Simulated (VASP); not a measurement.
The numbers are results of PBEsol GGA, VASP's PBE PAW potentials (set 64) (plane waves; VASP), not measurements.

VASP ran on this input.

POSCAR:
```
F
1
   -1.3124476149     1.3124476149     1.3124476149
    1.3124476149    -1.3124476149     1.3124476149
    1.3124476149     1.3124476149    -1.3124476149
F
1
Direct
  1.0000000000   1.0000000000   1.0000000000
```

KPOINTS:
```
k-points along high-symmetry lines
15
Line-mode
Reciprocal
  0.000000   0.000000   0.000000 ! GAMMA
  0.500000  -0.500000   0.500000 ! H

  0.500000  -0.500000   0.500000 ! H
  0.000000   0.000000   0.500000 ! N

  0.000000   0.000000   0.500000 ! N
  0.000000   0.000000   0.000000 ! GAMMA

  0.000000   0.000000   0.000000 ! GAMMA
  0.250000   0.250000   0.250000 ! P

  0.250000   0.250000   0.250000 ! P
  0.500000  -0.500000   0.500000 ! H

  0.250000   0.250000   0.250000 ! P
  0.000000   0.000000   0.500000 ! N
```

INCAR:
```
ALGO = Normal
EDIFF = 1E-7
ENCUT = 520
GGA = PS
ICHARG = 11
ISMEAR = 0
LASPH = .TRUE.
LCHARG = .FALSE.
LORBIT = 11
LREAL = .FALSE.
LWAVE = .FALSE.
NELM = 100
PREC = Accurate
SIGMA = 0.05
SYSTEM = F
```

POTCAR, in this order: F (PBE.64 set). Program: vasp_std. Read from the step before: CHGCAR.

Output of the run:

### OUTCAR
```
 ion  position               nearest neighbor table
   1  0.000  0.000  0.000-
  LATTYP: Found a body centered cubic cell.
 ALAT       =     2.6248952298
 Subroutine PRICEL returns:
 Original cell was already a primitive cell.
 Subroutine GETGRP returns: Found 48 space group operations
The static configuration has the point symmetry O_h .
The dynamic configuration has the point symmetry O_h .
 Subroutine INISYM returns: Found 48 space group operations
   k-points           NKPTS =     90   k-points in BZ     NKDIM =     90   number of bands    NBANDS=      7
   number of dos      NEDOS =    301   number of ions     NIONS =      1
   total plane-waves  NPLWV =   5832
   dimension x,y,z NGX =    18 NGY =   18 NGZ =   18
   dimension x,y,z NGXF=    36 NGYF=   36 NGZF=   36
   ions per type =               1
   PREC   = accura    normal or accurate (medium, high low for compatibility)
   ISTART =      0    job   : 0-new  1-cont  2-samecut
   ICHARG =     11    charge: 1-file 2-atom 10-const
   ISPIN  =      1    spin polarized calculation?
   LNONCOLLINEAR =      F non collinear calculations
   LSORBIT =      F    spin-orbit coupling
   INIWAV =      1    electr: 0-lowe 1-rand  2-diag
   ENCUT  =  520.0 eV  38.22 Ry    6.18 a.u.   4.23  4.23  4.23*2*pi/ulx,y,z
   NELM   =    100;   NELMIN=  2; NELMDL= -5     # of ELM steps
   EDIFF  = 0.1E-06   stopping-criterion for ELM
   LREAL  =      F    real-space projection
   NLSPLINE    = F    spline interpolate recip. space projectors
   LMAXMIX     =    2 max onsite mixed and CHGCAR
   VOSKOWN=      0    Vosko Wilk Nusair interpolation
   EDIFFG = 0.1E-05   stopping-criterion for IOM
   NSW    =      0    number of steps for IOM
   NBLOCK =      1;   KBLOCK =      1    inner block; outer block
   IBRION =     -1    ionic relax: 0-MD 1-quasi-New 2-CG
   NFREE  =      0    steps in history (QN), initial steepest desc. (CG)
   ISIF   =      2    stress and relaxation
   ISYM   =      2    0-nonsym 1-usesym 2-fastsym
   TEIN   =    0.0    initial temperature
   TEBEG  =    0.0;   TEEND  =   0.0 temperature during run
   SMASS  =  -3.00    Nose mass-parameter (am)
...
```

File OSZICAR:
```
       N       E                     dE             d eps       ncg     rms          rms(c)
DAV:   1     0.859060017790E+01    0.85906E+01   -0.39520E+03  1491   0.873E+02
DAV:   2    -0.811944178296E+00   -0.94025E+01   -0.89942E+01  1435   0.111E+02
DAV:   3    -0.842628498559E+00   -0.30684E-01   -0.30570E-01  1575   0.696E+00
DAV:   4    -0.842649457536E+00   -0.20959E-04   -0.20959E-04  1561   0.178E-01
DAV:   5    -0.842649481933E+00   -0.24397E-07   -0.24729E-07  1505   0.536E-03
DAV:   6    -0.842649482053E+00   -0.12028E-09   -0.64005E-10  1540   0.254E-04
   1 F= -.84264948E+00 E0= -.84162194E+00  d E =-.205508E-02
```

File OUTCAR:
```
 val. band max:       -2.1044581977   @ k =   0.0357   0.0357   0.4643

 cond. band min:      -2.0779107903   @ k =   0.0357  -0.0357   0.5000



 k-point     1 :       0.0000    0.0000    0.0000
  band No.  band energies     occupation
      1     -24.8178      2.00000
      2      -1.8627      0.00000
      3      -1.8627      0.00000
      4      -1.8627      0.00000
      5      12.0478      0.00000
      6      35.2194      0.00000
      7      35.2194      0.00000

 k-point     2 :       0.0357   -0.0357    0.0357
  band No.  band energies     occupation
      1     -24.7725      2.00000
      2      -1.9842      0.00177
      3      -1.8960      0.00000
      4      -1.8960      0.00000
      5      12.2110      0.00000
      6      34.5936      0.00000
      7      34.5942      0.00000

 k-point     3 :       0.0714   -0.0714    0.0714
  band No.  band energies     occupation
      1     -24.6359      2.00000
      2      -2.3215      2.00000
      3      -1.9944      0.00453
      4      -1.9944      0.00453
      5      12.6761      0.00000
      6      33.3780      0.00000
      7      33.3946      0.00000

 k-point     4 :       0.1071   -0.1071    0.1071
  band No.  band energies     occupation
      1     -24.4156      2.00000
      2      -2.8088      2.00000
      3      -2.1554      1.91355
      4      -2.1554      1.91355
      5      13.3772      0.00000
      6      31.1932      0.00000
      7      32.1812      0.00000

 k-point     5 :       0.1429   -0.1429    0.1429
  band No.  band energies     occupation
      1     -24.1242      2.00000
      2      -3.3676      2.00000
      3      -2.3738      2.00000
      4      -2.3738      2.00000
      5      14.2348      0.00000
      6      28.8857      0.00000
      7      31.1888      0.00000

 k-point     6 :       0.1786   -0.1786    0.1786
  band No.  band energies     occupation
      1     -23.7748      2.00000
      2      -3.9243      2.00000
...
```

The density is held fixed in this step, so its total energy and stress have no physical meaning. The crystal is a metal in this run: the "val. band max" and "cond. band min" are only the levels nearest the Fermi level at the sampled points of the path, not the edges of a gap. The occupations also come from these path points, not from a uniform mesh. Spin polarisation was off, so a magnetic state was not tried here.

The structure was generated: F was put into the bcc type (Im-3m), a hypothetical structure, as real fluorine is made of F₂ molecules. It was relaxed first, which changed the volume by -10 %.
